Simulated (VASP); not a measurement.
OSZICAR of a VASP run on KZnF$_{3}$:

### OSZICAR
```
       N       E                     dE             d eps       ncg     rms          rms(c)
DAV:   1     0.126368138953E+04    0.12637E+04   -0.52565E+04   616   0.131E+03
DAV:   2     0.110099025713E+03   -0.11536E+04   -0.11147E+04   720   0.400E+02
DAV:   3    -0.594273139162E+02   -0.16953E+03   -0.16877E+03   674   0.164E+02
DAV:   4    -0.684689682189E+02   -0.90417E+01   -0.90154E+01   768   0.329E+01
DAV:   5    -0.687243067968E+02   -0.25534E+00   -0.25508E+00   984   0.498E+00    0.189E+01
DAV:   6    -0.588019219771E+02    0.99224E+01   -0.21551E+01   872   0.588E+01    0.111E+01
DAV:   7    -0.589996097678E+02   -0.19769E+00   -0.13475E+01   864   0.185E+01    0.107E+01
DAV:   8    -0.596550931803E+02   -0.65548E+00   -0.25695E+01   864   0.206E+01    0.770E+00
DAV:   9    -0.595295315701E+02    0.12556E+00   -0.17827E+00   869   0.160E+01    0.701E+00
DAV:  10    -0.583961997097E+02    0.11333E+01   -0.37003E+00  1032   0.202E+01    0.319E+00
DAV:  11    -0.584288207523E+02   -0.32621E-01   -0.37158E-01   672   0.229E+00    0.275E+00
DAV:  12    -0.584543449060E+02   -0.25524E-01   -0.39919E-02   944   0.143E+00    0.314E+00
DAV:  13    -0.584635786045E+02   -0.92337E-02   -0.11176E-02   816   0.601E-01    0.323E+00
DAV:  14    -0.585260743877E+02   -0.62496E-01   -0.12122E-01   816   0.188E+00    0.391E+00
DAV:  15    -0.585153595200E+02    0.10715E-01   -0.57032E-01   832   0.426E+00    0.379E+00
DAV:  16    -0.585377729376E+02   -0.22413E-01   -0.88018E-02   744   0.106E+00    0.379E+00
DAV:  17    -0.585369983754E+02    0.77456E-03   -0.42815E-03   704   0.303E-01    0.378E+00
DAV:  18    -0.585385912034E+02   -0.15928E-02   -0.48591E-04  1016   0.137E-01    0.381E+00
DAV:  19    -0.584159533958E+02    0.12264E+00   -0.15660E-01   904   0.288E+00    0.261E+00
DAV:  20    -0.583630575051E+02    0.52896E-01   -0.89234E-02   840   0.161E+00    0.175E+00
DAV:  21    -0.583412423940E+02    0.21815E-01   -0.74526E-02   832   0.145E+00    0.129E+00
DAV:  22    -0.583374333437E+02    0.38091E-02   -0.10206E-02   856   0.759E-01    0.107E+00
DAV:  23    -0.583324994637E+02    0.49339E-02   -0.94080E-03   832   0.664E-01    0.742E-01
DAV:  24    -0.583307211875E+02    0.17783E-02   -0.20604E-02   840   0.783E-01    0.275E-01
DAV:  25    -0.583318838423E+02   -0.11627E-02   -0.55976E-03   757   0.370E-01    0.300E-01
DAV:  26    -0.583323900800E+02   -0.50624E-03   -0.27392E-03   792   0.444E-01    0.211E-01
DAV:  27    -0.583346848677E+02   -0.22948E-02   -0.24885E-03   773   0.321E-01    0.505E-01
DAV:  28    -0.583344179819E+02    0.26689E-03   -0.29749E-04   648   0.849E-02    0.493E-01
DAV:  29    -0.583344712811E+02   -0.53299E-04   -0.14746E-05   912   0.250E-02    0.506E-01
DAV:  30    -0.583336475739E+02    0.82371E-03   -0.44006E-04   901   0.146E-01    0.363E-01
DAV:  31    -0.583334716019E+02    0.17597E-03   -0.24478E-04   805   0.196E-01    0.284E-01
DAV:  32    -0.583335173440E+02   -0.45742E-04   -0.12060E-03   845   0.301E-01    0.255E-01
DAV:  33    -0.583340884297E+02   -0.57109E-03   -0.83852E-04   845   0.215E-01    0.395E-01
DAV:  34    -0.583338794308E+02    0.20900E-03   -0.11009E-04   648   0.548E-02    0.382E-01
DAV:  35    -0.583337406498E+02    0.13878E-03   -0.26097E-05   901   0.386E-02    0.358E-01
DAV:  36    -0.583333946665E+02    0.34598E-03   -0.47045E-04   840   0.150E-01    0.265E-01
DAV:  37    -0.583333268121E+02    0.67854E-04   -0.56596E-04   853   0.220E-01    0.163E-01
DAV:  38    -0.583334403743E+02   -0.11356E-03   -0.11905E-03   845   0.263E-01    0.951E-02
DAV:  39    -0.583335440516E+02   -0.10368E-03   -0.21312E-04   797   0.104E-01    0.858E-02
DAV:  40    -0.583336263095E+02   -0.82258E-04   -0.85231E-05   677   0.420E-02    0.946E-02
DAV:  41    -0.583336506503E+02   -0.24341E-04   -0.18289E-04   821   0.717E-02    0.740E-02
DAV:  42    -0.583336505712E+02    0.79113E-07   -0.42520E-05   837   0.612E-02    0.457E-02
DAV:  43    -0.583336520381E+02   -0.14670E-05   -0.13697E-05   856   0.315E-02    0.316E-02
DAV:  44    -0.583336688001E+02   -0.16762E-04   -0.72383E-06   773   0.200E-02    0.353E-02
DAV:  45    -0.583336923293E+02   -0.23529E-04   -0.55290E-05   829   0.638E-02    0.128E-02
DAV:  46    -0.583336965421E+02   -0.42128E-05   -0.80014E-06   712   0.136E-02    0.140E-02
DAV:  47    -0.583336988729E+02   -0.23308E-05   -0.42782E-06   632   0.192E-02    0.583E-03
DAV:  48    -0.583337052328E+02   -0.63599E-05   -0.13336E-06   461   0.799E-03    0.271E-03
DAV:  49    -0.583337081189E+02   -0.28862E-05   -0.38175E-07   400   0.398E-03    0.344E-03
DAV:  50    -0.583337085483E+02   -0.42934E-06   -0.50131E-07   424   0.476E-03
   1 F= -.58333709E+02 E0= -.58340796E+02  d E =0.212616E-01
```

### Question
Which electronic solver shows in the log?

### Answer
It is blocked Davidson (ALGO = Normal, or the opening steps of other solvers). The INCAR had ALGO = Normal.

### Question
Can the final energy be trusted as converged?

### Answer
The calculation finished and met its thresholds. It stopped with EDIFF = 1E-6, NELM = 100 (PBEsol GGA, plane waves, VASP's PBE PAW potentials (set 64)).  The cell holds a wide vacuum, so values per volume refer to the whole cell.

The cell is a thin, unrelaxed slab cut from the cubic perovskite KZnF$_{3}$, with vacuum and slightly displaced atoms, so the energy isn't that of the bulk crystal.
